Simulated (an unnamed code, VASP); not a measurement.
**PdS2 in two plane-wave programs**

Wanted: the spread between two codes on one cell, functional and k mesh. The cell is taken from a series of runs on this material, whose earlier steps may have relaxed, scaled, displaced or heated it; both programs get it as it stands.

Calculated with the unnamed code; plane waves, with VASP 6.6.1 beside it; HSE06.

## Step 1: The structure

The cell holds 3 atoms: 1 Pd and 2 S. Cell: a = 3.554 Å, b = 3.554 Å, c = 28.200 Å, α = 90.0°, β = 90.0°, γ = 120.0°. Vacuum lies along c.

## Step 2: unnamed code: single point, HSE06

The unnamed code runs on its default PAW (the set named soft_2) files.

A single point takes one fixed geometry, so differences don't come from the geometry; what else differs is listed under the comparison.

File input.yaml:

```yaml
crystal:
  lattice:
    - [3.5542461853, 0.0, 0.0]
    - [-1.7771230927, 3.0780674878, 0.0]
    - [0.0, 0.0, 28.2]
  atoms:
    - { symbol: Pd, position: [0.0, 0.0, 0.5] }
    - { symbol: S, position: [0.3333333333, 0.6666666667, 0.5439122687] }
    - { symbol: S, position: [0.6666666667, 0.3333333333, 0.4560877313] }
  periodic: [true, true, false]
kpoints:
  mp_grid: { grid: [6, 6, 1] }
  band_path:
    path:
      - [0, 0, 0]
      - [0.5, 0, 0]
      - [0.3333333333333, 0.3333333333333, 0]
      - [0, 0, 0]
    npoints: 10
hamiltonian:
  xc: hse06
scf:
  occupations: { method: fixed }
  n_extra_bands: 5
output:
  eigenvalues: true
  write_density: true
  write_potential: true
  elf: true
  volumetric_format: npy
```

Started as:

```
$ dft run input.yaml --threads 8 --pin off --max-ram 18432MiB --backend cpu --events-out ev --progress --plain --runs-dir out
```

Numbers of over 12 decimals in the logs are rounded to 6 here.

The log of the run:

```text
scf.n_extra_bands = 5 over 15 filled bands (N_el = 30.0): the run solves 20 bands
Engine: dft, x86_64-unknown-linux-gnu
Pseudopotentials: kind: paw
Pseudopotential: Pd, paw, valence charge 18, recommended cutoff 420 eV (normal), Pd.paw
Pseudopotential: S, paw, valence charge 6, recommended cutoff 420 eV (normal), S.paw
Functional definition: HSE06
  parameter a = 0.25
  parameter omega = 0.11/bohr
  exchange = pbe_x - a*pbe_x_sr(omega) + a*exact_x_sr(omega)
  correlation = pbe_c
davidson cushion auto → on  (no smearing: the cushion is to keep the highest requested band from converging to the state above it; pin scf.eigensolver.cushion to override)
Crystal: 3 atoms, lattice volume = 308.514 Å³
Basis set: ecut = 420 eV, 5981 PW (Γ)
Bands: 20, of which v1, the nominal top of the filled ones, is band 15 counted from 1 (14 counted from 0)
Symmetry: 12 space group operations
Space group: P-3m1 (ITA 164), of the structure as read, at distance tolerance 6.8e-5 Å
k-points: 7 of 36
Non-local potential: Pd, projectors of the file, l = 0: 2, l = 1: 2, l = 2: 2, l = 3: 1
Non-local potential: S, projectors of the file, l = 0: 2, l = 1: 2, l = 2: 2
PAW form: soft (Blöchl's): semilocal exchange-correlation on the pseudo side does not see the compensation charge
PAW frozen core: Pd, regenerated for the run's functional, and the local potential with it (the file was generated under x = pbe(κ = 0.804, μ = 0.219515), c = pbe(β = 0.066725))
PAW frozen core: S, regenerated for the run's functional, and the local potential with it (the file was generated under x = pbe(κ = 0.804, μ = 0.219515), c = pbe(β = 0.066725))
PAW one-centre angular grid: Pd, 590 points (default); XC on 64 Gauss nodes
PAW one-centre angular grid: S, 110 points (default); XC on 64 Gauss nodes
Initial density: superposition of atomic densities (neutral atoms: chi_scale 0, normalization atom), corrected by the library's trained network
Initial wavefunctions: pseudopotential atomic-orbital guess
Functional: x = pbe(κ = 0.804, μ = 0.219515), c = pbe(β = 0.066725), warm-up for x = pbe(κ = 0.804, μ = 0.219515) + 0.25 (exact − pbe) at short range (hse, ω = 0.207870 Å⁻¹), c = pbe(β = 0.066725); HSE06 as pw.x's `hse` composes it (authors' and Libxc's form: `xc: wpbeh`)
SCF iter   1: F=—  HF=-8777.509763 eV  |F-HF|=—  |Δ(HF+E_count)|=         —  Δρ=1.56e-3  dr2=4.74e-3  ethr=1.77e-3  ⟨swp⟩=15.7  Hψ=841  notcnv=0
preconditioner: auto → none  [insulator: Δε(μ)=1.522 eV  Ē_g=9.657 eV  n_scr=16 (ndim 8)  ℏωp=9.9 eV  f_vac=0.779]
SCF iter   2: F=—  HF=-8777.510668 eV  |F-HF|=—  |Δ(HF+E_count)|=   9.05e-4  Δρ=6.25e-4  dr2=1.22e-3  ethr=1.58e-5  ⟨swp⟩=6.0  Hψ=513  notcnv=0  defer=6
SCF iter   3: F=—  HF=-8777.511250 eV  |F-HF|=—  |Δ(HF+E_count)|=   5.82e-4  Δρ=8.61e-4  dr2=3.45e-3  ethr=4.07e-6  ⟨swp⟩=5.6  Hψ=458  notcnv=0  defer=2  recentre
iter 4 solved again at ethr=1.25e-7 eV; its pass at ethr=4.07e-6 eV (dr2=3.74e-5 eV) is discarded
SCF iter   4: F=-8777.510785 eV  HF=-8777.510772 eV  |F-HF|=1.26e-5  |Δ(HF+E_count)|=   4.78e-4  Δρ=1.36e-4  dr2=3.94e-5  ethr=1.25e-7  ⟨swp⟩=4.3  Hψ=790  notcnv=0  defer=2
SCF 1 stopped early in 4 iterations: F = -8777.510785 eV  dr2 = 3.94e-5
  greatest PAW one-centre occupation: 0.999 electrons in one spin orbital (limit 2), on the Pd atom at site 0 (counted from 0), in its partial waves of l = 0
Initial density: handed on by an earlier stage of this run
Initial wavefunctions: those handed on with the density
Functional: x = pbe(κ = 0.804, μ = 0.219515) + 0.25 (exact − pbe) at short range (hse, ω = 0.207870 Å⁻¹), c = pbe(β = 0.066725); HSE06 as pw.x's `hse` composes it (authors' and Libxc's form: `xc: wpbeh`)
Exchange kernel: α = 0.2500, screened, ω = 0.2079 Å⁻¹, Wigner–Seitz truncation, v(0) = 1046.1946 eV·Å³, q-mesh 6×6×1, nearest image of the exchange supercell L = 21.33 Å, pair-density grid 18×18×120, without the augmentation charges, whose exchange is taken in its separable form by FFT convolution over the k-point mesh (sized by the pseudopotential files, 24×24×192 at the most), smooth part of the exact exchange by density-matrix convolution
Frozen-core exchange: fock
SCF iter   1: F=—  HF=-8780.828179 eV  |F-HF|=—  |Δ(HF+E_count)|=         —  Δρ=3.35e-3  dr2=1.33e-2  ethr=1.31e-6  ⟨swp⟩=14.0  Hψ=870  notcnv=0
preconditioner: auto → none  [insulator: Δε(μ)=2.034 eV  Ē_g=11.127 eV  n_scr=16 (ndim 8)  ℏωp=9.9 eV  f_vac=0.780]
SCF iter   2: F=—  HF=-8780.822933 eV  |F-HF|=—  |Δ(HF+E_count)|=   5.25e-3  Δρ=1.67e-3  dr2=4.30e-3  ethr=1.31e-6  ⟨swp⟩=5.1  Hψ=544  notcnv=0  defer=1
SCF iter   3: F=—  HF=-8780.836394 eV  |F-HF|=—  |Δ(HF+E_count)|=   1.35e-2  Δρ=1.06e-3  dr2=1.75e-3  ethr=1.31e-6  ⟨swp⟩=5.9  Hψ=578  notcnv=0  defer=3
SCF iter   4: F=—  HF=-8780.836295 eV  |F-HF|=—  |Δ(HF+E_count)|=   9.96e-5  Δρ=6.84e-4  dr2=2.02e-3  ethr=1.31e-6  ⟨swp⟩=4.9  Hψ=522  notcnv=0
SCF iter   5: F=—  HF=-8780.835947 eV  |F-HF|=—  |Δ(HF+E_count)|=   3.48e-4  Δρ=1.65e-4  dr2=7.27e-5  ethr=1.31e-6  ⟨swp⟩=3.3  Hψ=399  notcnv=0
SCF iter   6: F=—  HF=-8780.836424 eV  |F-HF|=—  |Δ(HF+E_count)|=   4.77e-4  Δρ=1.93e-4  dr2=3.26e-5  ethr=5.52e-8  ⟨swp⟩=5.4  Hψ=554  notcnv=0  defer=8
SCF iter   7: F=-8780.836413 eV  HF=-8780.836416 eV  |F-HF|=2.73e-6  |Δ(HF+E_count)|=   8.65e-6  Δρ=6.85e-5  dr2=5.65e-6  ethr=5.52e-8  ⟨swp⟩=2.7  Hψ=314  notcnv=0  defer=2
SCF 2 stopped early in 7 iterations: F = -8780.836413 eV  dr2 = 5.65e-6
  greatest PAW one-centre occupation: 1.001 electrons in one spin orbital (limit 2), on the Pd atom at site 0 (counted from 0), in its partial waves of l = 0
hybrid outer 1: dexx = +1.769e-2 eV, tail = 7.94e-5 eV
Exchange kernel: α = 0.2500, screened, ω = 0.2079 Å⁻¹, Wigner–Seitz truncation, v(0) = 1046.1946 eV·Å³, q-mesh 6×6×1, nearest image of the exchange supercell L = 21.33 Å, pair-density grid 18×18×120, without the augmentation charges, whose exchange is taken in its separable form by FFT convolution over the k-point mesh (sized by the pseudopotential files, 24×24×192 at the most), smooth part of the exact exchange by density-matrix convolution
Frozen-core exchange: fock
SCF iter   1: F=—  HF=-8780.836788 eV  |F-HF|=—  |Δ(HF+E_count)|=         —  Δρ=6.99e-5  dr2=3.65e-6  ethr=1.32e-6  ⟨swp⟩=3.7  Hψ=353  notcnv=0
preconditioner: auto → none  [insulator: Δε(μ)=2.091 eV  Ē_g=11.179 eV  n_scr=16 (ndim 8)  ℏωp=9.9 eV  f_vac=0.780]
iter 2 solved again at ethr=7.86e-10 eV; its pass at ethr=1.11e-8 eV (dr2=2.36e-7 eV) is discarded
SCF iter   2: F=—  HF=-8780.836787 eV  |F-HF|=—  |Δ(HF+E_count)|=   6.79e-7  Δρ=1.60e-5  dr2=5.40e-7  ethr=7.86e-10  ⟨swp⟩=3.3  Hψ=745  notcnv=0  defer=6
SCF iter   3: F=-8780.836789 eV  HF=-8780.836789 eV  |F-HF|=1.86e-8  |Δ(HF+E_count)|=   1.48e-6  Δρ=5.77e-6  dr2=3.66e-8  ethr=7.83e-10  ⟨swp⟩=4.9  Hψ=484  notcnv=0  defer=8
SCF 3 converged in 3 iterations: F = -8780.836789 eV  dr2 = 3.66e-8
hybrid outer 2: dexx = +2.517e-6 eV, tail = 1.47e-7 eV, Δε = 5.83e-3 eV (about 2.70e-4 eV left of the loop's levels)
NSCF: frozen V_eff on 31 k-points
WARN: The output density's exchange-correlation potential varies sharply where the density is thin. Do not read a vacuum level from v_tot or v_xc, or from such a field of the output density. On a cell that repeats whose density bears no net charge and no dipole along the vacuum's axis use v_es (v_loc + v_h of the components); under efield.dipole_correction with no amplitude use v_es + v_field, which holds any externa [...]
hybrid SCF converged: 2 outer / 10 inner (+4 warm-up), last move |dexx| = 2.52e-6 eV, tail = 1.47e-7 eV
Stability not checked: this state was not tested for a lower state beside it, because the functional holds exact exchange (a hybrid, or Hartree-Fock), whose exchange loop this test does not read (fock_operator; see scf.lower_state_search)
Free energy (F): -8780.836790 eV
Frozen-core exchange: fock
Harris-Foulkes:  -8780.836790 eV  (|F-HF|=1.86e-8)
Internal energy: -8780.836790 eV  (E = F + TS)
E sigma→0 (E₀):  -8780.836790 eV
Fermi energy:    -6.875848 eV
--- Per-component energies (eV) ---
  E_band       = -825.963601
  E_kinetic    = 721.267261
  E_local      = -47328.056706  (includes V_loc(G=0)·N_el)
  E_nonlocal   = 271.509132
  E_hartree    = 23145.022490
  E_xc         = -289.920708
  E_vxc        = -307.084659  (∫ρ·V_xc dr)
  E_exx        = -92.532742  (= α·E_x^exact, valence–valence)
  E_paw        = -4930.509880  (= ΣΔE_a)
  E_vpaw       = -288.579538  (= ΣTr[D̂ρ^β])
  E_aug_tail   = 0.000211  (compensation charges beyond the density's cutoff)
  E_ewald      = 19723.126788
  E_core_change = -0.742636  (= ΣΔE_core)
  E_smearing   = -0.000000  (= −TS)
  E_closure    = 0.000000  (closes the sum)
  Σ components = -8780.836790   (vs F -8780.836790, Δ=0.00e0)
--- Band table (eV; the first three rows and the last of 7) ---
  k-point 0: bands = [... 11 lower, -8.3517, -7.4117, -6.8758, -6.8758, -3.6490, -3.6490, -0.5410, -0.3057, ... 1 higher]
  k-point 1: bands = [... 11 lower, -8.8739, -7.4353, -7.0817, -7.0085, -4.7850, -3.8762, -0.0216, 0.1090, ... 1 higher]
  k-point 2: bands = [... 11 lower, -9.4411, -8.6712, -7.9820, -7.5574, -4.6937, -3.9028, 0.4012, 1.3286, ... 1 higher]
  k-point 6: bands = [... 11 lower, -10.5010, -9.1155, -8.4685, -8.4685, -4.6282, -4.6282, 1.9995, 3.1207, ... 1 higher]
  the weakly bound empty levels are not read free of the cell's end (exact_exchange)
```

Wall time 2.5 min (8 threads of Intel Xeon at 2.70GHz, shared host); peak memory 3.8 GiB.

## Step 3: VASP: single point, HSE06

The same cell, functional and mesh now go to VASP, with its own data sets.

Lines of VASP's logs that name or quote its potential files are left out.

The run reads the wave functions of an earlier VASP run, which isn't shown here.

File INCAR:

```
SYSTEM = PdS2
PREC = Accurate
ENCUT = 400
EDIFF = 1E-06
NELM = 100
ISMEAR = 0
SIGMA = 0.01
LREAL = .FALSE.
ALGO = Normal
LHFCALC = .TRUE.
AEXX = 0.25
GGA = PE
HFSCREEN = 0.208
LASPH = .TRUE.
NBANDS = 17
PRECFOCK = Fast
LORBIT = 11
LWAVE = .FALSE.
LCHARG = .FALSE.
KPAR = 4
NCORE = 2
ISIF = 2
LDIPOL = .TRUE.
IDIPOL = 3
DIPOL = 0.5 0.5 0.5
LVHAR = .TRUE.
```

File POSCAR:

```
PdS2
1.0
    3.5542461853      0.0000000000      0.0000000000
   -1.7771230927      3.0780674878      0.0000000000
    0.0000000000      0.0000000000     28.2000000000
Pd S
1 2
Direct
    0.0000000000      0.0000000000      0.5000000000
    0.3333333333      0.6666666667      0.5439122687
    0.6666666667      0.3333333333      0.4560877313
```

File KPOINTS:

```
Automatic mesh
0
Gamma
6 6 1
0 0 0
```

PAW data sets: Pd and S (PBE family, release 64).

Started as:

```
$ mpirun -np 8 vasp_std
```

The log of the run:

```text
[banner, memory and clock lines left out]
running    8 mpi-ranks, on    1 nodes
 distrk:  each k-point on    2 cores,    4 groups
 distr:  one band on    2 cores,    1 groups

 POSCAR found type information on POSCAR PdS
 POSCAR found :  2 types and       3 ions
 LDA part: xc-table for (Slater+PW92), standard interpolation
 found WAVECAR, reading the header
 POSCAR, INCAR and KPOINTS ok, starting setup
 FFT: planning ... GRIDC
 FFT: planning ... GRID_SOFT
 FFT: planning ... GRID
 reading WAVECAR
 the WAVECAR file was read successfully
 initial charge from wavefunction
 entering main loop
       N       E                     dE             d eps       ncg     rms          rms(c)
DAV:   1    -0.169395686771E+02   -0.16940E+02   -0.58061E-01   296   0.744E+00    0.152E+00
DAV:   2    -0.169537132214E+02   -0.14145E-01   -0.53992E-02   286   0.173E+00    0.103E+00
DAV:   3    -0.169527975819E+02    0.91564E-03   -0.36080E-03   295   0.542E-01    0.627E-01
DAV:   4    -0.169525739149E+02    0.22367E-03   -0.73881E-04   322   0.189E-01    0.355E-01
DAV:   5    -0.169525262720E+02    0.47643E-04   -0.12871E-04   307   0.753E-02    0.201E-01
DAV:   6    -0.169525202585E+02    0.60135E-05   -0.32248E-05   298   0.373E-02    0.117E-01
DAV:   7    -0.169525207484E+02   -0.48988E-06   -0.61169E-06   270   0.187E-02
   1 F= -.16952521E+02 E0= -.16952521E+02  d E =-.512109E-15
```

OUTCAR, selected parts (step 3):

```text
ion  position               nearest neighbor table
   1  0.000  0.000  0.500-   2 2.40   3 2.40   3 2.40   2 2.40   3 2.40   2 2.40
   2  0.333  0.667  0.544-   1 2.40   1 2.40   1 2.40
   3  0.667  0.333  0.456-   1 2.40   1 2.40   1 2.40

  LATTYP: Found a hexagonal cell.
 ALAT       =     3.5542461853
 C/A-ratio  =     7.9341718412

 Subroutine GETGRP returns: Found 12 space group operations
 (whereof 12 operations were pure point group operations)

The static configuration has the point symmetry D_3d.

 Found      7 irreducible k-points:

   k-points           NKPTS =      7   k-points in BZ     NKDIM =     36   number of bands    NBANDS=     17

   dimension x,y,z NGX =    24 NGY =   24 NGZ =  192
   dimension x,y,z NGXF=    48 NGYF=   48 NGZF=  384

   ENCUT  =  400.0 eV  29.40 Ry    5.42 a.u.   5.80  5.80 45.99*2*pi/ulx,y,z

   NELECT =      22.0000    total number of electrons

 k-points in reciprocal lattice and weights: Automatic mesh
   0.00000000  0.00000000  0.00000000       0.028
   0.16666667  0.00000000  0.00000000       0.167
   0.33333333 -0.00000000  0.00000000       0.167
   0.50000000  0.00000000  0.00000000       0.083
   0.16666667  0.16666667  0.00000000       0.167
   0.33333333  0.16666667  0.00000000       0.333
   0.33333333  0.33333333  0.00000000       0.056

  exchange ACFDT corr.  =         0.00000000  see jH, gK, PRB 81, 115126

 dipolmoment           0.000000      0.000000      0.000000 electrons x Angstroem

 average (electrostatic) potential at core
       1 -79.7566       2 -91.9284       3 -91.9284

 E-fermi :  -4.6812

 k-point     1 :       0.0000    0.0000    0.0000
  band No.  band energies     occupation
    ...
      7      -8.6644      2.00000
      8      -6.2437      2.00000
      9      -5.2691      2.00000
     10      -4.7333      2.00000
     11      -4.7333      2.00000
     12      -1.5464      0.00000
     13      -1.5464      0.00000
     14       1.6249      0.00000
     15       1.8866      0.00000
     16       2.2219      0.00000
    ...

 k-point     2 :       0.1667    0.0000    0.0000
  band No.  band energies     occupation
    ...
      7      -8.8099      2.00000
      8      -6.7564      2.00000
      9      -5.3067      2.00000
     10      -4.9443      2.00000
     11      -4.8722      2.00000
     12      -2.6737      0.00000
     13      -1.7697      0.00000
     14       2.1502      0.00000
     15       2.2969      0.00000
     16       2.6747      0.00000
    ...

 k-point     3 :       0.3333   -0.0000    0.0000
  band No.  band energies     occupation
    ...
      7      -8.7304      2.00000
      8      -7.3192      2.00000
      9      -6.5520      2.00000
     10      -5.8465      2.00000
     11      -5.4323      2.00000
     12      -2.5754      0.00000
     13      -1.7962      0.00000
     14       2.5477      0.00000
     15       3.5046      0.00000
     16       3.6504      0.00000
    ...

  Total       -1.8940953     -1.8940953     -1.0380671      0.0000000      0.0000000     -0.0000000
  in kB       -9.8364332     -9.8364332     -5.3908998      0.0000000      0.0000000     -0.0000000
  external PRESSURE =      -8.3545887 kB  Pullay stress =       0.0000000 kB

  energy-cutoff  :      400.00
  volume of cell :      308.51
      direct lattice vectors                 reciprocal lattice vectors
     3.554246185  0.000000000  0.000000000     0.281353611  0.162439583  0.000000000
    -1.777123093  3.078067488  0.000000000     0.000000000  0.324879167  0.000000000
     0.000000000  0.000000000 28.200000000     0.000000000  0.000000000  0.035460993

 POSITION                                       TOTAL-FORCE (eV/Angst)
 -----------------------------------------------------------------------------------
      0.00000      0.00000     14.10000         0.000000      0.000000      0.000000
     -0.00000      2.05204     15.33833         0.000000      0.000000     -0.385666
      1.77712      1.02602     12.86167        -0.000000     -0.000000      0.385666
 -----------------------------------------------------------------------------------
    total drift:                               -0.000000     -0.000000      0.000005

  FREE ENERGIE OF THE ION-ELECTRON SYSTEM (eV)
  ---------------------------------------------------
  free  energy   TOTEN  =       -16.9525207484 eV

  energy  without entropy=      -16.9525207484  energy(sigma->0) =      -16.95252075

 vacuum level on the upper side and lower side of the slab         2.100         2.100

 total charge
# of ion       s       p       d       tot
------------------------------------------
    1        0.591   0.758   8.352   9.701
    2        1.361   2.261   0.000   3.622
    3        1.361   2.261   0.000   3.622
--------------------------------------------------
tot          3.313   5.280   8.352  16.945

[... 3 further parts left out ...]
```

## Step 4: Side by side

Known differences besides the potentials themselves: exact exchange at q = 0 is treated differently, which shows on coarse meshes; VASP keeps PBE cores, the unnamed code makes them for the functional; fixed occupations in the unnamed code, narrow Gaussian smearing in VASP; the unnamed code cuts the interaction across the vacuum, VASP repeats the sheet with a dipole correction (LDIPOL); the data sets hold 30 valence electrons in the unnamed code (on its default PAW (the set named soft_2) files) and 22 in VASP; the cutoff is 420 eV in the unnamed code and 400 eV in VASP; VASP takes a coarser grid for exact exchange (PRECFOCK = Fast). Total energies have different zeros and are not compared.

Compared:

| quantity | unnamed code | VASP | difference |
| --- | --- | --- | --- |
| gap on the k mesh (eV) | 2.091 | 2.060 | +0.031 |

A gap on the mesh is an upper bound, since the band edges may lie between its points. Where the cell holds vacuum, a pressure given here is an average over it and none of the material.

## Step 5: Summary of results

| Item | Value |
| --- | --- |
| difference in gap on the k mesh (single point, HSE06) | 0.031 eV |

**Reading.** The difference in gap on the k mesh is 0.031 eV (single point, HSE06), within the 0.08 eV picked in this series as the mark of a large difference. The data sets hold unlike numbers of valence electrons (30 in the unnamed code and 22 in VASP), so part of the differences may come from the potentials. Such differences can come from data sets, numerical settings and the points named under the comparisons, not from the functional's error against experiment.

[Lines on the potential files, build, host, timing and source positions are cut from VASP's logs without a mark.]

[Logs are printed without paths, hosts, clocks, repeated set-up lines and the standing remarks that a program may print on its own settings, such as how far it seeks lower states.]

[Hosts, paths, dates, database ids (printed as entryN), source tags and the programs' standing remarks are cut or masked in the printed files.]

[VASP runs that did not converge can be left out without a line of their own.]
